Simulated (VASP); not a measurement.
```xyz
4
Lattice="1.9915 -3.4493 0.0000 1.9915 3.4493 0.0000 0.0000 0.0000 5.4473" Properties=species:S:1:pos:R:3 pbc="T T T"
Mn     0.0000     0.0000     2.7237
Mn     0.0000     0.0000     0.0000
Sb     1.9915     1.1498     1.3618
Sb     1.9915    -1.1498     4.0855
```
Starting moments (μB, in the order of the record's atoms Mn Mn Sb Sb): 2.8 2.8 -0.1 -0.1.

Method: PBEsol GGA, VASP's PBE PAW potentials (set 64) (plane waves; VASP 6.6.1). Run with 500 eV cut-off, 9×9×6 Γ-centred mesh, first-order Methfessel-Paxton smearing of 0.10 eV, potentials Mn_pv Sb.

Energy and stress use the plane-wave basis of the starting cell.

Problem. The ions, cell shape and volume at an external pressure of 5.0 GPa are relaxed. Give the cell that the relaxation ends in.

Solution. 
```xyz
4
Lattice="1.9531 -3.3828 0.0000 1.9531 3.3828 0.0000 0.0000 0.0000 5.3443" Properties=species:S:1:pos:R:3 pbc="T T T"
Mn     0.0000     0.0000     2.6721
Mn     0.0000     0.0000     0.0000
Sb     1.9531     1.1276     1.3361
Sb     1.9531    -1.1276     4.0082
```
Space group P6_3/mmc (194), at a tolerance of 0.03 Å. The cell ends with 5.08 μB, on the sites 2.57 2.57 -0.10 -0.10 μB.

Problem. How do energy and volume change from the first to the last step?

Solution. The energy (σ→0) changes by +16.6 meV/atom and the volume by -5.6 %, in 3 ionic steps.

```json
[
 {"step": "1", "E(σ→0) (eV)": "-28.4857", "max force (eV/Å)": "0.000", "pressure (GPa)": "0.03", "volume (Å³)": "74.84"},
 {"step": "2", "E(σ→0) (eV)": "-28.3481", "max force (eV/Å)": "0.000", "pressure (GPa)": "7.39", "volume (Å³)": "68.73"},
 {"step": "3", "E(σ→0) (eV)": "-28.4195", "max force (eV/Å)": "0.000", "pressure (GPa)": "5.10", "volume (Å³)": "70.62"}
]
```

The compound is MnSb in the NiAs type structure. This run relaxes it under an external pressure of 5 GPa. Symmetry was kept, so distortions that lower it aren't found.
